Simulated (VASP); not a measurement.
Output of a VASP run:

File OSZICAR:
```
       N       E                     dE             d eps       ncg     rms          rms(c)
DAV:   1     0.307877931375E+01    0.30788E+01   -0.55072E+03  4560   0.111E+03
DAV:   2    -0.186648670783E+02   -0.21744E+02   -0.20985E+02  6944   0.124E+02
DAV:   3    -0.188134310515E+02   -0.14856E+00   -0.14856E+00  4872   0.134E+01
DAV:   4    -0.188136449761E+02   -0.21392E-03   -0.21392E-03  6528   0.543E-01
DAV:   5    -0.188136450749E+02   -0.98805E-07   -0.98804E-07  4840   0.727E-03    0.549E+00
DAV:   6    -0.183431088839E+02    0.47054E+00   -0.36070E-01  4656   0.480E+00    0.329E+00
DAV:   7    -0.181847647880E+02    0.15834E+00   -0.39885E-01  5336   0.516E+00    0.748E-01
DAV:   8    -0.181860221168E+02   -0.12573E-02   -0.18660E-03  4712   0.509E-01    0.460E-02
DAV:   9    -0.181860395578E+02   -0.17441E-04   -0.12905E-04  6568   0.102E-01    0.269E-02
DAV:  10    -0.181860527258E+02   -0.13168E-04   -0.13796E-05  4568   0.434E-02    0.583E-03
DAV:  11    -0.181860525459E+02    0.17984E-06   -0.55788E-08  6456   0.265E-03    0.822E-04
DAV:  12    -0.181860525524E+02   -0.64742E-08   -0.12345E-08  2272   0.138E-03
   1 F= -.18186053E+02 E0= -.18186053E+02  d E =-.181861E+02
       N       E                     dE             d eps       ncg     rms          rms(c)
DAV:   1    -0.181859094941E+02    0.14305E-03   -0.22226E-02  4480   0.147E+00    0.258E-02
DAV:   2    -0.181859138940E+02   -0.43999E-05   -0.14022E-04  6352   0.137E-01    0.152E-02
DAV:   3    -0.181859105135E+02    0.33806E-05   -0.11514E-05  4952   0.339E-02    0.154E-03
DAV:   4    -0.181859105454E+02   -0.31966E-07   -0.70804E-07  5088   0.914E-03
   2 F= -.18185911E+02 E0= -.18185911E+02  d E =0.142007E-03
       N       E                     dE             d eps       ncg     rms          rms(c)
DAV:   1    -0.181860774711E+02   -0.16696E-03   -0.11474E-02  4480   0.106E+00    0.185E-02
DAV:   2    -0.181860798483E+02   -0.23772E-05   -0.72225E-05  6320   0.983E-02    0.109E-02
DAV:   3    -0.181860781379E+02    0.17104E-05   -0.58978E-06  4952   0.242E-02    0.110E-03
DAV:   4    -0.181860781570E+02   -0.19134E-07   -0.36161E-07  4968   0.653E-03
   3 F= -.18186078E+02 E0= -.18186078E+02  d E =-.256046E-04
```

OUTCAR:
```
------------------------ aborting loop because EDIFF is reached ----------------------------------------
  FORCE on cell =-STRESS in cart. coord.  units (eV):
  Direction    XX          YY          ZZ          XY          YZ          ZX
  --------------------------------------------------------------------------------------
  Total       -0.0476398     -0.0378537     -0.0378537      0.0000000      0.5965437      0.0000000
  in kB       -6.6912096     -5.3167047     -5.3167047      0.0000000     83.7869886      0.0000000
  external PRESSURE =      -5.7748730 kB  Pullay stress =       0.0000000 kB
  volume of cell :       11.41
      direct lattice vectors                 reciprocal lattice vectors
     0.000000000  1.773321227  1.773321227    -0.279842136  0.281956812  0.281956812
     1.786721639 -0.013400412  1.786721639     0.279842136 -0.277758944  0.277758944
     1.786721639  1.786721639 -0.013400412     0.279842136  0.277758944 -0.277758944
 POSITION                                       TOTAL-FORCE (eV/Angst)
 -----------------------------------------------------------------------------------
      3.57285      1.77332      1.77332         0.000044     -0.000000     -0.000000
      0.89395      0.88666      0.88666        -0.000044      0.000000      0.000000
 -----------------------------------------------------------------------------------
    total drift:                               -0.000000     -0.000000      0.000000
  FREE ENERGIE OF THE ION-ELECTRON SYSTEM (eV)
  ---------------------------------------------------
  free  energy   TOTEN  =       -18.1860781570 eV

  energy  without entropy=      -18.1860781570  energy(sigma->0) =      -18.18607816

 reached required accuracy - stopping structural energy minimisation
```
(Selected blocks of OUTCAR.)

POSCAR:
```
C
1
    0.0000000000     1.7733212268     1.7733212268
    1.7867216391    -0.0134004123     1.7867216391
    1.7867216391     1.7867216391    -0.0134004123
C
2
Direct
  0.0000000000   0.0000000000   0.0000000000
  0.2500000000   0.2500000000   0.2500000000
```

Question: Reconstruct the remaining input files.

Answer: Several could match; the one computed here: the input of the run itself, PBE GGA, plane waves, VASP's PBE PAW potentials (set 64).

**INCAR**
```
! general
SYSTEM = C
PREC   = Accurate
ENCUT  = 600
LREAL  = .FALSE.
LASPH  = .TRUE.

! electronic loop
EDIFF  = 1E-7
NELM   = 100
ALGO   = Normal

! smearing
ISMEAR = 0
SIGMA  = 0.05

! functional
GGA    = PE

! ions
IBRION = 2
NSW    = 30
ISIF   = 2
EDIFFG = -0.01

! output
LWAVE  = .FALSE.
LCHARG = .FALSE.
```

### KPOINTS
```
Automatic mesh
0
Gamma
12 12 12
0 0 0
```

POTCAR, in this order: C (PBE.64 set). Program: vasp_std.

The compound is C in the diamond structure. This cell was strained or had an atom moved on purpose. Symmetry was kept, so distortions that lower it aren't found.
